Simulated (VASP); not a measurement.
Shape and ions are relaxed at each volume.

Given:

AlB$_{2}$ has the hexagonal space group P6/mmm (No. 191), Pearson symbol hP3. Lattice parameters: a = 3.0226 Å, b = 3.0226 Å, c = 3.3174 Å, α = 90.00°, β = 90.00°, γ = 120.00°. Al on 1a is coordinated by 12 B at 2.408 Å and 6 Al at 3.023 Å. B on 2d is coordinated by 3 B at 1.745 Å and 6 Al at 2.408 Å. (Neighbours: up to the widest gap in distance over summed covalent radii, below 1.35, at either atom; cation-cation and far metal-metal contacts left out.)

Calculation: RPBE GGA, VASP's PBE PAW potentials (set 64) (plane waves; VASP). Numerical set-up: 520 eV cut-off, 12×12×9 Γ-centred mesh, first-order Methfessel-Paxton smearing of 0.10 eV, potentials Al B.

Problem. Give the energy at these volumes per atom, relative to the lowest: 8.21, 8.47, 8.73, 9.00, 9.26 Å³.

Solution. 18.9, 4.5, 0.0, 3.2, 13.8 meV/atom. A third-order Birch-Murnaghan fit gives B0 = 165 GPa and B0′ = 4.0.

The compound is AlB2 in the AlB2 type structure. It was relaxed first.
